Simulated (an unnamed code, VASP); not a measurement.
# Zn21H54S20 (H-capped ZnS nanowire along [111]): VASP beside the unnamed code

Wanted: the spread between two codes on one cell, functional and k mesh. Of the first pair: The structure shown is the start of the unnamed-code relaxation below; VASP solves that cell, so the two are compared at the walk's first step.

Method: plane waves, with VASP 6.6.1 beside it; PBE, in the unnamed code.

## Step 1: The starting structure

The cell holds 95 atoms: 21 Zn, 20 S and 54 H. Its edges and angles: a = 15.356 Å, b = 16.141 Å, c = 28.106 Å, α = 90.0°, β = 90.0°, γ = 90.0°. It derives from ZnS (zinc-blende). As first built, before any earlier steps moved the atoms or strained the cell (in the runner's words): round section of size parameter 3.53 A cut from zinc-blende ZnS (a = 5.409 A) along [111], 3 periods, broken bonds capped with H. Vacuum lies along a and b. The structure's axis is c. Nearest the centre at fractional (0.380, 0.453, 0.518): H59 at 1.35 Å, Zn8 at 2.36 Å, Zn10 at 2.50 Å, Zn9 at 2.57 Å, H60 at 3.40 Å, H63 at 3.50 Å, H58 at 3.51 Å, S38 at 3.53 Å.

## Step 2: unnamed code: relaxation, PBE

The unnamed code runs on its default PAW (the set named soft_2) files.

The two programs are compared at the cell with which this relaxation starts, whose forces are those of its first step.

The input, input.yaml:

```yaml
crystal:
  lattice:
    - [15.35588, 0.0, 0.0]
    - [0.0, 16.14115, 0.0]
    - [0.0, 0.0, 28.10599]
  atoms:
    - { symbol: Zn, position: [0.49958, 0.50606, 0.98734] }
    - { symbol: S, position: [0.49966, 0.50599, 0.07405] }
[... 3 atom lines left out ...]
    - { symbol: S, position: [0.40693, 0.41614, 0.185] }
    - { symbol: Zn, position: [0.33563, 0.54972, 0.21662] }
    - { symbol: S, position: [0.36681, 0.56508, 0.29813] }
    - { symbol: Zn, position: [0.542, 0.34898, 0.21656] }
    - { symbol: S, position: [0.51263, 0.36692, 0.29812] }
    - { symbol: Zn, position: [0.4998, 0.50602, 0.32079] }
[... 1 atom line left out ...]
    - { symbol: Zn, position: [0.51826, 0.64187, 0.43426] }
[... 4 atom lines left out ...]
    - { symbol: Zn, position: [0.48221, 0.34483, 0.54934] }
    - { symbol: S, position: [0.46434, 0.37041, 0.6313] }
[... 5 atom lines left out ...]
    - { symbol: S, position: [0.37058, 0.47741, 0.85111] }
    - { symbol: Zn, position: [0.3801, 0.62156, 0.88309] }
    - { symbol: S, position: [0.37949, 0.58593, 0.96426] }
    - { symbol: Zn, position: [0.45394, 0.34991, 0.88303] }
    - { symbol: S, position: [0.48703, 0.36719, 0.96418] }
    - { symbol: Zn, position: [0.63872, 0.47091, 0.10107] }
    - { symbol: S, position: [0.62793, 0.47437, 0.18497] }
[... 5 atom lines left out ...]
    - { symbol: S, position: [0.64063, 0.54491, 0.63133] }
    - { symbol: Zn, position: [0.59188, 0.40123, 0.76736] }
    - { symbol: S, position: [0.58996, 0.41405, 0.85119] }
[... 9 atom lines left out ...]
    - { symbol: H, position: [0.31263, 0.50644, 0.31584] }
    - { symbol: H, position: [0.31772, 0.65502, 0.40856] }
[... 1 atom line left out ...]
    - { symbol: H, position: [0.5931, 0.35156, 0.3158] }
    - { symbol: H, position: [0.45513, 0.28144, 0.40865] }
    - { symbol: H, position: [0.53413, 0.72029, 0.40453] }
    - { symbol: H, position: [0.30703, 0.65731, 0.4347] }
    - { symbol: H, position: [0.52092, 0.71299, 0.52864] }
    - { symbol: H, position: [0.45822, 0.27155, 0.43482] }
    - { symbol: H, position: [0.2876, 0.42701, 0.40457] }
    - { symbol: H, position: [0.30068, 0.42001, 0.52864] }
    - { symbol: H, position: [0.28387, 0.64218, 0.52362] }
    - { symbol: H, position: [0.35985, 0.69268, 0.74295] }
    - { symbol: H, position: [0.32222, 0.56215, 0.64717] }
    - { symbol: H, position: [0.48351, 0.25993, 0.52385] }
    - { symbol: H, position: [0.39986, 0.29751, 0.74303] }
    - { symbol: H, position: [0.53722, 0.33212, 0.64721] }
[... 3 atom lines left out ...]
    - { symbol: H, position: [0.27376, 0.47493, 0.73781] }
    - { symbol: H, position: [0.40155, 0.28739, 0.76922] }
[... 11 atom lines left out ...]
    - { symbol: H, position: [0.72667, 0.58097, 0.40868] }
    - { symbol: H, position: [0.59388, 0.65998, 0.3158] }
    - { symbol: H, position: [0.734, 0.58867, 0.43483] }
    - { symbol: H, position: [0.67777, 0.37052, 0.4047] }
    - { symbol: H, position: [0.67739, 0.38504, 0.52874] }
    - { symbol: H, position: [0.73172, 0.61559, 0.52377] }
    - { symbol: H, position: [0.63922, 0.62409, 0.64726] }
[... 1 atom line left out ...]
    - { symbol: H, position: [0.64058, 0.33585, 0.73786] }
[... 4 atom lines left out ...]
    - { symbol: H, position: [0.68699, 0.5084, 0.98326] }
kpoints:
  mp_grid: { grid: [1, 1, 1] }
hamiltonian:
  xc: pbe
scf:
  occupations: { method: fermi_dirac, width: 0.025 }
output:
  forces: true
  eigenvalues: true
relax:
  f_tol: 0.05
  max_steps: 90
```

The run is started by

```bash
$ dft run input.yaml --threads 8 --pin off --max-ram 31232MiB --backend cpu --events-out ev --progress --plain --runs-dir out
```

Numbers of over 12 decimals in the logs are rounded to 6 here.

The log of the run:

```text
Engine: dft, aarch64-unknown-linux-gnu
Pseudopotentials: kind: paw
Pseudopotential: Zn, paw, valence charge 12, recommended cutoff 420 eV (normal), Zn.paw
Pseudopotential: S, paw, valence charge 6, recommended cutoff 420 eV (normal), S.paw
Pseudopotential: H, paw, valence charge 1, recommended cutoff 420 eV (normal), H.paw
Functional definition: PBE
  parameter kappa = 0.804
  parameter beta = 0.066725
  exchange = pbe_x(kappa = kappa, mu = beta*pi^2/3)
  correlation = pbe_c(beta = beta)
Crystal: 95 atoms, lattice volume = 6966.395 Å³
Basis set: ecut = 420 eV, 136067 PW (Γ), exchange–correlation on 216×216×384 points (8 copies of the dense FFT grid, shifted against one another)
Bands: 308, of which v1, the nominal top of the filled ones, is band 213 counted from 1 (212 counted from 0)
Symmetry: 1 space group operations
Space group: P1 (ITA 1), of the structure as read, at distance tolerance 1.9e-4 Å
k-points: 1
Non-local potential: Zn, projectors of the file, l = 0: 2, l = 1: 2, l = 2: 3, l = 3: 1
Non-local potential: S, projectors of the file, l = 0: 2, l = 1: 2, l = 2: 2
Non-local potential: H, projectors of the file, l = 0: 2, l = 1: 1
PAW form: soft (Blöchl's): semilocal exchange-correlation on the pseudo side does not see the compensation charge
PAW one-centre angular grid: Zn, 590 points (default); XC on 64 Gauss nodes
PAW one-centre angular grid: S, 110 points (default); XC on 64 Gauss nodes
PAW one-centre angular grid: H, 110 points (default); XC on 64 Gauss nodes
Initial density: superposition of atomic densities (neutral atoms: chi_scale 0, normalization atom), corrected by the library's trained network
Initial wavefunctions: pseudopotential atomic-orbital guess
Functional: x = pbe(κ = 0.804, μ = 0.219515), c = pbe(β = 0.066725)
SCF iter   1: F=—  HF=-88606.506016 eV  |F-HF|=—  |Δ(HF+E_count)|=         —  Δρ=1.95e-3  dr2=5.48e-1  ethr=1.77e-3  ⟨swp⟩=8.0  Hψ=1685  notcnv=0  defer=50
preconditioner: auto → Resta (q_TF=auto, 1.712 Å⁻¹)  ε∞=1.8  [insulator: Δε(μ)=2.647 eV  Ē_g=10.530 eV  σ=0.025 eV  W_gap=1.00  n_scr=606 (ndim 8)  ℏωp=9.2 eV  f_vac=0.739  D(μ)=0.00/eV (n_scr^D=0)  ε∞_Penn≈1.8  vacuum switching on, ρ_ref=8.0e-3 e/Å³]
SCF iter   2: F=—  HF=-88606.445071 eV  |F-HF|=—  |Δ(HF+E_count)|=   6.09e-2  Δρ=1.13e-3  dr2=1.65e-1  ethr=1.29e-4  ⟨swp⟩=4.0  Hψ=586  notcnv=0  defer=89
SCF iter   3: F=—  HF=-88606.424405 eV  |F-HF|=—  |Δ(HF+E_count)|=   2.07e-2  Δρ=4.27e-4  dr2=1.93e-2  ethr=3.88e-5  ⟨swp⟩=3.0  Hψ=360  notcnv=0  defer=90
SCF iter   4: F=—  HF=-88606.436295 eV  |F-HF|=—  |Δ(HF+E_count)|=   1.19e-2  Δρ=1.54e-4  dr2=2.78e-3  ethr=4.54e-6  ⟨swp⟩=2.0  Hψ=412  notcnv=0  defer=90
SCF iter   5: F=—  HF=-88606.437965 eV  |F-HF|=—  |Δ(HF+E_count)|=   1.67e-3  Δρ=5.86e-5  dr2=2.21e-4  ethr=6.53e-7  ⟨swp⟩=2.0  Hψ=495  notcnv=0  defer=90
SCF iter   6: F=—  HF=-88606.438088 eV  |F-HF|=—  |Δ(HF+E_count)|=   1.23e-4  Δρ=3.04e-5  dr2=4.41e-5  ethr=5.19e-8  ⟨swp⟩=2.0  Hψ=414  notcnv=0  defer=90
SCF iter   7: F=-88606.438095 eV  HF=-88606.438088 eV  |F-HF|=6.96e-6  |Δ(HF+E_count)|=   1.24e-7  Δρ=7.42e-6  dr2=3.12e-6  ethr=1.03e-8  ⟨swp⟩=20.0  Hψ=2096  notcnv=0
SCF 1 converged in 7 iterations: F = -88606.438095 eV  dr2 = 3.12e-6
  greatest PAW one-centre occupation: 0.987 electrons in one spin orbital (limit 2), on the Zn atom at site 14 (counted from 0), in its partial waves of l = 2
relax step   1: F+E_penalty+E_count = -88606.43809517 eV  Δ(F+E_penalty+E_count) = +0.000e0 eV  max|allowed force component| = 1.175e0 eV/Å  Δτ_max = 0.0000 Å  (7 SCF iters, dr2 threshold 6.25e-5 eV, accepted)
Initial density: handed on by an earlier stage of this run
Initial wavefunctions: those handed on with the density
iter 1 solved again at ethr=1.11e-5 eV; its pass at ethr=3.10e-3 eV (dr2=4.71e-2 eV) is discarded
SCF iter   1: F=—  HF=-88606.780839 eV  |F-HF|=—  |Δ(HF+E_count)|=         —  Δρ=5.72e-4  dr2=4.52e-2  ethr=1.11e-5  ⟨swp⟩=2.0  Hψ=814  notcnv=0  defer=90
preconditioner: auto → Resta (q_TF=auto, 1.712 Å⁻¹)  ε∞=1.8  [insulator: Δε(μ)=2.710 eV  Ē_g=10.596 eV  σ=0.025 eV  W_gap=1.00  n_scr=606 (ndim 8)  ℏωp=9.2 eV  f_vac=0.740  D(μ)=0.00/eV (n_scr^D=0)  ε∞_Penn≈1.8  vacuum switching on, ρ_ref=8.1e-3 e/Å³]
SCF iter   2: F=—  HF=-88606.772661 eV  |F-HF|=—  |Δ(HF+E_count)|=   8.18e-3  Δρ=3.05e-4  dr2=7.40e-3  ethr=1.06e-5  ⟨swp⟩=4.0  Hψ=420  notcnv=0  defer=90
SCF iter   3: F=—  HF=-88606.771485 eV  |F-HF|=—  |Δ(HF+E_count)|=   1.18e-3  Δρ=1.35e-4  dr2=1.52e-3  ethr=1.74e-6  ⟨swp⟩=2.0  Hψ=493  notcnv=0  defer=90
SCF iter   4: F=—  HF=-88606.771326 eV  |F-HF|=—  |Δ(HF+E_count)|=   1.59e-4  Δρ=4.80e-5  dr2=1.42e-4  ethr=3.57e-7  ⟨swp⟩=2.0  Hψ=402  notcnv=0  defer=90
SCF iter   5: F=-88606.771292 eV  HF=-88606.771292 eV  |F-HF|=4.00e-7  |Δ(HF+E_count)|=   3.39e-5  Δρ=1.19e-5  dr2=8.18e-6  ethr=2.03e-8  ⟨swp⟩=14.0  Hψ=1859  notcnv=0
[...]
--- Relaxed structure (25 steps of the walk, 24 accepted, 0 SCFs on fresh bases) ---
  F+E_penalty+E_count = -88609.44182614 eV   max|allowed force component| = 4.231e-2 eV/Å
  atoms:
    - { symbol: Zn, position: [0.496235, 0.505727, 0.988088] }
    - { symbol: S, position: [0.495780, 0.505295, 0.075036] }
    - { symbol: Zn, position: [0.456285, 0.636562, 0.102728] }
    - { symbol: S, position: [0.455072, 0.625892, 0.186734] }
    - { symbol: Zn, position: [0.394959, 0.407806, 0.102287] }
    - { symbol: S, position: [0.400641, 0.414460, 0.186391] }
    - { symbol: Zn, position: [0.327402, 0.547008, 0.217883] }
    - { symbol: S, position: [0.353970, 0.563214, 0.300106] }
    - { symbol: Zn, position: [0.534542, 0.349171, 0.221105] }
    - { symbol: S, position: [0.499374, 0.367005, 0.301898] }
    - { symbol: Zn, position: [0.485461, 0.505079, 0.326250] }
    - { symbol: S, position: [0.491173, 0.510408, 0.413122] }
    - { symbol: Zn, position: [0.527276, 0.645071, 0.430678] }
    - { symbol: S, position: [0.543869, 0.632333, 0.515896] }
    - { symbol: Zn, position: [0.366635, 0.476920, 0.463665] }
    - { symbol: Zn, position: [0.414887, 0.559037, 0.537793] }
    - { symbol: S, position: [0.391693, 0.588653, 0.617071] }
    - { symbol: Zn, position: [0.494437, 0.364917, 0.541553] }
    - { symbol: S, position: [0.475518, 0.368939, 0.625226] }
    - { symbol: Zn, position: [0.502296, 0.503819, 0.651542] }
    - { symbol: S, position: [0.491609, 0.508458, 0.737670] }
    - { symbol: Zn, position: [0.545911, 0.634581, 0.766048] }
    - { symbol: S, position: [0.536392, 0.626220, 0.849845] }
    - { symbol: Zn, position: [0.350382, 0.485741, 0.766152] }
    - { symbol: S, position: [0.365237, 0.481239, 0.850060] }
    - { symbol: Zn, position: [0.378782, 0.624043, 0.883187] }
    - { symbol: S, position: [0.377776, 0.587457, 0.964265] }
    - { symbol: Zn, position: [0.446097, 0.352029, 0.882458] }
    - { symbol: S, position: [0.481587, 0.367751, 0.963482] }
    - { symbol: Zn, position: [0.633746, 0.471584, 0.104502] }
    - { symbol: S, position: [0.620065, 0.474783, 0.188437] }
    - { symbol: Zn, position: [0.610837, 0.618549, 0.220746] }
    - { symbol: S, position: [0.605845, 0.585224, 0.302273] }
    - { symbol: Zn, position: [0.610787, 0.429430, 0.433325] }
    - { symbol: S, position: [0.631943, 0.441767, 0.517360] }
    - { symbol: Zn, position: [0.681829, 0.572883, 0.554736] }
    - { symbol: S, position: [0.644893, 0.546858, 0.635052] }
    - { symbol: Zn, position: [0.582514, 0.402214, 0.765053] }
    - { symbol: S, position: [0.582189, 0.413309, 0.849130] }
    - { symbol: Zn, position: [0.660145, 0.543337, 0.882338] }
    - { symbol: S, position: [0.629299, 0.562737, 0.963680] }
    - { symbol: H, position: [0.435917, 0.714442, 0.073299] }
    - { symbol: H, position: [0.669630, 0.672421, 0.108266] }
    - { symbol: H, position: [0.432888, 0.705095, 0.196694] }
    - { symbol: H, position: [0.336215, 0.350728, 0.072499] }
    - { symbol: H, position: [0.255055, 0.565046, 0.102610] }
    - { symbol: H, position: [0.338797, 0.357086, 0.195754] }
    - { symbol: H, position: [0.238730, 0.556600, 0.192343] }
    - { symbol: H, position: [0.298139, 0.504676, 0.316179] }
    - { symbol: H, position: [0.300384, 0.688404, 0.394297] }
    - { symbol: H, position: [0.571548, 0.270856, 0.196700] }
    - { symbol: H, position: [0.578018, 0.350169, 0.321531] }
    - { symbol: H, position: [0.455589, 0.244080, 0.396622] }
    - { symbol: H, position: [0.537238, 0.727780, 0.404384] }
    - { symbol: H, position: [0.286933, 0.688409, 0.420049] }
    - { symbol: H, position: [0.530855, 0.709728, 0.532982] }
    - { symbol: H, position: [0.455684, 0.242048, 0.423371] }
    - { symbol: H, position: [0.299388, 0.412068, 0.448230] }
    - { symbol: H, position: [0.435409, 0.454560, 0.523404] }
    - { symbol: H, position: [0.342824, 0.570583, 0.493709] }
    - { symbol: H, position: [0.363330, 0.703082, 0.744501] }
    - { symbol: H, position: [0.324263, 0.536318, 0.625118] }
    - { symbol: H, position: [0.486490, 0.286176, 0.510465] }
    - { symbol: H, position: [0.388353, 0.302324, 0.742696] }
    - { symbol: H, position: [0.552469, 0.334530, 0.637889] }
[...]
- { symbol: H, position: [0.640655, 0.626059, 0.650862] }
    - { symbol: H, position: [0.731711, 0.519131, 0.743721] }
    - { symbol: H, position: [0.630141, 0.336307, 0.735424] }
    - { symbol: H, position: [0.739798, 0.525307, 0.769977] }
    - { symbol: H, position: [0.640793, 0.352932, 0.858482] }
    - { symbol: H, position: [0.750091, 0.547758, 0.857749] }
    - { symbol: H, position: [0.666349, 0.664355, 0.081890] }
    - { symbol: H, position: [0.684055, 0.505600, 0.982390] }
```

Wall time 13 min (8 threads of Arm Neoverse V1, shared host); peak memory 6.5 GiB.

Reading the cycles: dr2 is the Hartree energy of the density residual (eV), the measure of convergence; HF is the Harris–Foulkes estimate of the energy, which meets the free energy F at convergence.

## Step 3: VASP: single point, PBE, start cell, pair 1

The same cell, functional, mesh and smearing now go to VASP, with its own data sets.

Lines of VASP's logs that name or quote its potential files are left out.

The input, INCAR:

```
SYSTEM = Zn21H54S20
PREC = Accurate
ENCUT = 400
EDIFF = 1E-06
NELM = 120
ISMEAR = -1
SIGMA = 0.025
LREAL = Auto
ALGO = Normal
GGA = PE
NBANDS = 280
LORBIT = 11
LWAVE = .FALSE.
LCHARG = .FALSE.
ISIF = 2
LASPH = .TRUE.
GGA_COMPAT = .FALSE.
EFERMI = MIDGAP
NCORE = 2
```

The input, POSCAR:

```
Zn21H54S20
1.0
   15.3558800000      0.0000000000      0.0000000000
    0.0000000000     16.1411500000      0.0000000000
    0.0000000000      0.0000000000     28.1059900000
Zn S H
21 20 54
Direct
    0.4995806167      0.5060605967      0.9873411326
    0.4621096284      0.6380772126      0.1011599307
[... 3 atom lines left out ...]
    0.4998020302      0.5060172293      0.3207892695
    0.5182575014      0.6418687640      0.4342597432
    0.3669669208      0.4531585420      0.4342704171
    0.3617116049      0.6010476329      0.5493099514
    0.4822126768      0.3448329270      0.5493384150
    0.4995089829      0.5060791827      0.6538890820
[... 1 atom line left out ...]
    0.3576870879      0.4820474378      0.7672599328
[... 4 atom lines left out ...]
    0.6140709617      0.4227827633      0.4342988808
    0.6550975913      0.5722702534      0.5493811106
[... 5 atom lines left out ...]
    0.3668106289      0.5650774573      0.2981286196
    0.5126309922      0.3669193335      0.2981215036
    0.4997890059      0.5059924479      0.4074007000
    0.5111787797      0.6317517649      0.5181208703
    0.3936407422      0.6028814552      0.6312711276
    0.4643367883      0.3704073130      0.6312995913
    0.4994113004      0.5061225501      0.7404507011
[... 5 atom lines left out ...]
    0.6200621521      0.5859991388      0.2980894820
    0.6083597944      0.4337299387      0.5181884716
    0.6406275642      0.5449116079      0.6313316129
[... 9 atom lines left out ...]
    0.3126294292      0.5064385127      0.3158401465
    0.3177219410      0.6550214824      0.4085605951
[... 1 atom line left out ...]
    0.5931017955      0.3515610722      0.3158010090
    0.4551285892      0.2814421525      0.4086495441
    0.5341276436      0.7202894465      0.4045294259
    0.3070289687      0.6573075648      0.4347009303
    0.5209209762      0.7129913296      0.5286417593
    0.4582218668      0.2715481858      0.4348183430
    0.2876031852      0.4270079889      0.4045685635
    0.3006796094      0.4200072486      0.5286417593
    0.2838717156      0.6421785313      0.5236214771
    0.3598491262      0.6926829873      0.7429483893
    0.3222218460      0.5621470589      0.6471716527
    0.4835085974      0.2599319132      0.5238491866
    0.3998598582      0.2975128786      0.7430302224
    0.5372209212      0.3321200782      0.6472107903
[... 3 atom lines left out ...]
    0.2737583258      0.4749289859      0.7378106944
    0.4015530207      0.2873896841      0.7692203690
[... 11 atom lines left out ...]
    0.7266727794      0.5809685184      0.4086815657
    0.5938832551      0.6599777587      0.3158010090
    0.7339989633      0.5886693327      0.4348290169
    0.6777729443      0.3705188292      0.4047002080
    0.6773887267      0.3850407189      0.5287413822
    0.7317197061      0.6155881087      0.5237709115
    0.6392209369      0.6240881226      0.6472606017
[... 1 atom line left out ...]
    0.6405819790      0.3358496761      0.7378605059
[... 4 atom lines left out ...]
    0.6869876555      0.5084024372      0.9832601520
```

The input, KPOINTS:

```
Automatic mesh
0
Gamma
1 1 1
0 0 0
```

PAW data sets: Zn, S and H (PBE family, release 64).

The run is started by

```bash
$ mpirun -np 8 vasp_gam
```

The log of the run:

```text
[banner, memory and clock lines left out]
running    8 mpi-ranks, on    1 nodes
[...]
LDA part: xc-table for (Slater+PW92), standard interpolation
 POSCAR, INCAR and KPOINTS ok, starting setup
[...]
entering main loop
       N       E                     dE             d eps       ncg     rms          rms(c)
DAV:   1     0.271086371404E+04    0.27109E+04   -0.14302E+05   680   0.969E+02
DAV:   2     0.169825732678E+03   -0.25410E+04   -0.24837E+04   704   0.233E+02
DAV:   3    -0.301645929095E+03   -0.47147E+03   -0.46952E+03   744   0.956E+01
DAV:   4    -0.320407828875E+03   -0.18762E+02   -0.18688E+02   664   0.212E+01
[...]
DAV:  32    -0.296662763169E+03   -0.39526E-05   -0.12842E-07   424   0.504E-04    0.203E-04
DAV:  33    -0.296662764858E+03   -0.16891E-05   -0.61988E-08   456   0.393E-04    0.213E-04
DAV:  34    -0.296662765308E+03   -0.45016E-06    0.58535E-10   464   0.287E-04
   1 F= -.29666277E+03 E0= -.29666277E+03  d E =-.636318E-20
```

Parts of OUTCAR (step 3):

```text
  FREE ENERGIE OF THE ION-ELECTRON SYSTEM (eV)
  ---------------------------------------------------
  free  energy   TOTEN  =      -296.6627653082 eV

  energy  without entropy=     -296.6627653082  energy(sigma->0) =     -296.66276531

[... 1 further part left out ...]
```

## Step 4: Differences

Known differences besides the potentials themselves: the cutoff is 420 eV in the unnamed code and 400 eV in VASP (PREC = Accurate, projectors in real space). Total energies have different zeros and are not compared.

Forces on 9 of the 95 atoms, those with the largest forces and the largest differences (eV/Å; atoms numbered as in POSCAR):

```csv
atom,"unnamed code x, y, z","VASP x, y, z"
Zn8,"-0.235, -0.126, 0.399","-0.237, -0.130, 0.419"
Zn9,"-0.216, 0.033, 0.188","-0.223, 0.024, 0.189"
Zn10,"-0.191, -0.116, 0.223","-0.197, -0.112, 0.223"
S27,"-0.106, -0.051, 0.343","-0.105, -0.051, 0.341"
S28,"-0.005, -0.194, -0.052","0.003, -0.153, -0.028"
S29,"0.008, -0.074, -0.126","-0.033, -0.084, -0.095"
S30,"-0.166, 0.078, -0.150","-0.137, 0.047, -0.118"
S35,"-0.009, -0.001, 0.012","-0.043, -0.022, 0.045"
H59,"1.175, 0.441, -0.565","1.178, 0.441, -0.563"
```

The forces differ by 18 meV/Å r.m.s., which is 18.4 % of the r.m.s. force of 0.099 eV/Å (both taken over all components). Where the cell holds vacuum, a pressure given here is an average over it and none of the material.

## Step 5: unnamed code: relaxation, PBE

This run makes the geometry at which the two programs are then compared.

The structure compared here is the end of the unnamed-code relaxation.

This is the run of step 2 again, met here at its other cell.

(Continued in part 2 of 2.)

[Lines on the potential files, build, host, timing and source positions are cut from VASP's logs without a mark.]

[Logs are printed without paths, hosts, clocks, repeated set-up lines and the standing remarks that a program may print on its own settings, such as how far it seeks lower states.]

[Hosts, paths, dates, database ids (printed as entryN), source tags and the programs' standing remarks are cut or masked in the printed files.]

[VASP runs that did not converge can be left out without a line of their own.]
